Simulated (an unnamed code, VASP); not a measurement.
# Cross-check of InP (honeycomb InP, 1 layer) between VASP and the unnamed code, part 2 of 2

One calculation is typed for both programs; each brings its own data sets. How far apart do they land? Of the first pair: The structure shown is the start of the unnamed-code relaxation below; VASP solves that cell, so the two are compared at the walk's first step.

VASP 6.6.1 and the unnamed code.

So far: The structure; the unnamed code: relaxation, PBE; VASP: single point, PBE, start cell, pair 1.

## 3. VASP: single point, PBE, start cell, pair 1 (continued)

Level of this step: PBE; plane waves and PAW (P, In_d) (VASP).

Numbers of over 12 decimals in the logs are rounded to 6 here.

Parts of OUTCAR (step 3):

```text
ion  position               nearest neighbor table
   1  0.667  0.333  0.484-   2 2.50   2 2.50   2 2.50
   2  0.333  0.667  0.516-   1 2.50   1 2.50   1 2.50

  LATTYP: Found a hexagonal cell.
 ALAT       =     4.2500000000
 C/A-ratio  =     3.6470588235

 Subroutine GETGRP returns: Found  6 space group operations
 (whereof  6 operations were pure point group operations)

The static configuration has the point symmetry C_3v.

 Found      7 irreducible k-points:

   k-points           NKPTS =      7   k-points in BZ     NKDIM =      7   number of bands    NBANDS=     15

   dimension x,y,z NGX =    28 NGY =   28 NGZ =  108
   dimension x,y,z NGXF=    56 NGYF=   56 NGZF=  216

   ENCUT  =  400.0 eV  29.40 Ry    5.42 a.u.   6.93  6.93 25.28*2*pi/ulx,y,z

   NELECT =      18.0000    total number of electrons

 k-points in reciprocal lattice and weights: Automatic mesh
   0.00000000  0.00000000  0.00000000       0.028
   0.16666667  0.00000000  0.00000000       0.167
   0.33333333 -0.00000000  0.00000000       0.167
   0.50000000 -0.00000000  0.00000000       0.083
   0.16666667  0.16666667  0.00000000       0.167
   0.33333333  0.16666667  0.00000000       0.333
   0.33333333  0.33333333  0.00000000       0.056

 dipolmoment           0.000000      0.000000     -0.084921 electrons x Angstroem

 average (electrostatic) potential at core
       1 -90.5877       2-103.7716

 E-fermi :  -2.5822

 k-point     1 :       0.0000    0.0000    0.0000
  band No.  band energies     occupation
    ...
      5     -16.9487      2.00000
      6     -13.0707      2.00000
      7      -5.0086      2.00000
      8      -3.3002      2.00000
      9      -3.3002      2.00000
     10      -2.1241      0.00021
     11       0.4504      0.00000
     12       1.8341      0.00000
     13       1.8341      0.00000
     14       2.0696      0.00000
    ...

 k-point     2 :       0.1667    0.0000    0.0000
  band No.  band energies     occupation
    ...
      5     -16.9416      2.00000
      6     -12.8465      2.00000
      7      -5.4844      2.00000
      8      -4.3298      2.00000
      9      -3.6892      2.00000
     10      -0.9163      0.00000
     11       0.5990      0.00000
     12       1.6803      0.00000
     13       2.2146      0.00000
     14       2.5025      0.00000
    ...

 k-point     3 :       0.3333   -0.0000    0.0000
  band No.  band energies     occupation
    ...
      5     -16.9203      2.00000
      6     -12.2643      2.00000
      7      -7.2663      2.00000
      8      -4.2945      2.00000
      9      -3.8756      2.00000
     10      -0.8074      0.00000
     11       0.1188      0.00000
     12       2.2302      0.00000
     13       3.1745      0.00000
     14       3.5584      0.00000
    ...

  Total       -0.5297603     -0.5297603     -0.0329464      0.0000000      0.0000000      0.0000000
  in kB       -3.5006587     -3.5006588     -0.2177103      0.0000000      0.0000000      0.0000000
  external PRESSURE =      -2.4063426 kB  Pullay stress =       0.0000000 kB

  energy-cutoff  :      400.00
  volume of cell :      242.46
      direct lattice vectors                 reciprocal lattice vectors
     4.250000000  0.000000000  0.000000000     0.235294118  0.135847121  0.000000000
    -2.125000000  3.680608000  0.000000000     0.000000000  0.271694242  0.000000000
     0.000000000  0.000000000 15.500000000     0.000000000  0.000000000  0.064516129

 POSITION                                       TOTAL-FORCE (eV/Angst)
 -----------------------------------------------------------------------------------
      2.12500      1.22687      7.50000         0.000000      0.000000      0.040417
      0.00000      2.45374      8.00000         0.000000     -0.000000     -0.040417
 -----------------------------------------------------------------------------------
    total drift:                                0.000001      0.000175     -0.000102

  FREE ENERGIE OF THE ION-ELECTRON SYSTEM (eV)
  ---------------------------------------------------
  free  energy   TOTEN  =        -7.5315892452 eV

  energy  without entropy=       -7.5315830784  energy(sigma->0) =       -7.53158616

 vacuum level on the upper side and lower side of the slab         1.583         2.565

 total charge
# of ion       s       p       d       tot
------------------------------------------
    1        1.048   1.435   0.000   2.484
    2        0.874   0.666   9.878  11.418
--------------------------------------------------
tot          1.922   2.101   9.878  13.902

[... 3 further parts left out ...]
```

## 4. Comparison

Known differences besides the potentials themselves: the cutoff is 420 eV in the unnamed code and 400 eV in VASP. Total energies have different zeros and are not compared.

Forces (eV/Å; atoms numbered as in POSCAR):

| atom | unnamed code x, y, z | VASP x, y, z |
| --- | --- | --- |
| P1 | 0.000, 0.000, 0.039 | 0.000, 0.000, 0.040 |
| In2 | 0.000, 0.000, -0.039 | 0.000, 0.000, -0.040 |

The forces differ by 0.6 meV/Å r.m.s., which is 2.7 % of the r.m.s. force of 0.023 eV/Å (both taken over all components). Where the cell holds vacuum, a pressure given here is an average over it and none of the material.

## 5. The unnamed code: relaxation, PBE

This run makes the geometry at which the two programs are then compared.

The structure compared here is the end of the unnamed-code relaxation.

This is the run of step 2 again, met here at its other cell.

## 6. VASP: single point, PBE, cell relaxed in part, pair 2

The same cell, functional, mesh and smearing now go to VASP, with its own data sets.

Contents of INCAR:

```
SYSTEM = InP
PREC = Accurate
ENCUT = 500
EDIFF = 1E-06
NELM = 120
ISMEAR = -1
SIGMA = 0.05
LREAL = .FALSE.
ALGO = Normal
GGA = PE
NBANDS = 15
LORBIT = 11
LWAVE = .FALSE.
LCHARG = .FALSE.
ISIF = 2
LDIPOL = .TRUE.
IDIPOL = 3
DIPOL = 0.5 0.5 0.5
LVHAR = .TRUE.
LASPH = .TRUE.
GGA_COMPAT = .FALSE.
EFERMI = MIDGAP
NELMDL = -8
```

Contents of POSCAR:

```
InP
1.0
    4.2203175000      0.0000000000      0.0000000000
   -2.1101587500      3.6549021671      0.0000000000
    0.0000000000      0.0000000000     15.5000000000
P In
1 1
Direct
    0.6666666667      0.3333333333      0.4839290384
    0.3333333334      0.6666666666      0.5160709616
```

Contents of KPOINTS:

```
Automatic mesh
0
Gamma
6 6 1
0 0 0
```

Potentials, in the order of the species: P and In_d (PBE family, release 64).

Command:

```console
$ mpirun -np 1 vasp_std
```

The program printed:

```text
[... set-up lines as in an earlier step ...]
 entering main loop
       N       E                     dE             d eps       ncg     rms          rms(c)
DAV:   1     0.119089251934E+03    0.11909E+03   -0.66571E+03   210   0.860E+02
DAV:   2     0.216244639894E+01   -0.11693E+03   -0.11285E+03   259   0.229E+02
DAV:   3    -0.789033255066E+01   -0.10053E+02   -0.10001E+02   266   0.798E+01
DAV:   4    -0.819517162047E+01   -0.30484E+00   -0.30457E+00   252   0.194E+01
[...]
DAV:  24    -0.753535499110E+01   -0.31030E-05   -0.19982E-07   189   0.176E-03    0.637E-04
DAV:  25    -0.753535601669E+01   -0.10256E-05   -0.76069E-08   189   0.159E-03    0.486E-04
DAV:  26    -0.753535619041E+01   -0.17372E-06   -0.15009E-08   189   0.473E-04
   1 F= -.75353562E+01 E0= -.75353551E+01  d E =-.212334E-05
```

From OUTCAR (step 6):

```text
  Total       -0.0272892     -0.0272892     -0.0111620     -0.0000000     -0.0000000     -0.0000000
  in kB       -0.1828725     -0.1828725     -0.0747997     -0.0000000     -0.0000000     -0.0000000
  external PRESSURE =      -0.1468482 kB  Pullay stress =       0.0000000 kB

 POSITION                                       TOTAL-FORCE (eV/Angst)
 -----------------------------------------------------------------------------------
      2.11016      1.21830      7.50090         0.000000      0.000000      0.003752
      0.00000      2.43660      7.99910        -0.000000      0.000000     -0.003752
 -----------------------------------------------------------------------------------
    total drift:                               -0.000001      0.000001     -0.001049

  FREE ENERGIE OF THE ION-ELECTRON SYSTEM (eV)
  ---------------------------------------------------
  free  energy   TOTEN  =        -7.5353561904 eV

  energy  without entropy=       -7.5353540671  energy(sigma->0) =       -7.53535513

[... 1 part as in an earlier step ...]

[... 2 further parts left out ...]
[key lines of the parts left out:]
E-fermi :  -2.5000
```

## 7. Comparison

What differs besides the data sets and the points named for the pairs above, as far as they apply: the cutoff is 420 eV in the unnamed code and 500 eV in VASP; the unnamed code's pressure holds a Pulay correction, VASP's none. Total energies have different zeros and are not compared.

The two programs side by side:

| quantity | unnamed code | VASP | difference |
| --- | --- | --- | --- |
| pressure (GPa) | 0.00 | -0.01 | +0.02 |
| gap on the k mesh (eV) | 1.057 | 1.070 | -0.013 |

The largest component of a force difference here is 2 meV/Å. A gap on the mesh is an upper bound, since the band edges may lie between its points. Where the cell holds vacuum, a pressure given here is an average over it and none of the material.

## 8. Results

| Item | Value |
| --- | --- |
| r.m.s. force difference (single point, PBE, start cell, pair 1) | 0.64 meV/Å |
| difference in gap on the k mesh (single point, PBE, cell relaxed in part, pair 2) | -0.013 eV |

**Reading.** The difference in gap on the k mesh is -0.013 eV (single point, PBE, cell relaxed in part, pair 2), within the 0.08 eV picked in this series as the mark of a large difference. Such differences can come from data sets, numerical settings and the points named under the comparisons, not from the functional's error against experiment.

[Lines on the potential files, build, host, timing and source positions are cut from VASP's logs without a mark.]

[Logs are printed without paths, hosts, clocks, repeated set-up lines and the standing remarks that a program may print on its own settings, such as how far it seeks lower states.]

[Hosts, paths, dates, database ids (printed as entryN), source tags and the programs' standing remarks are cut or masked in the printed files.]

[VASP runs that did not converge can be left out without a line of their own.]
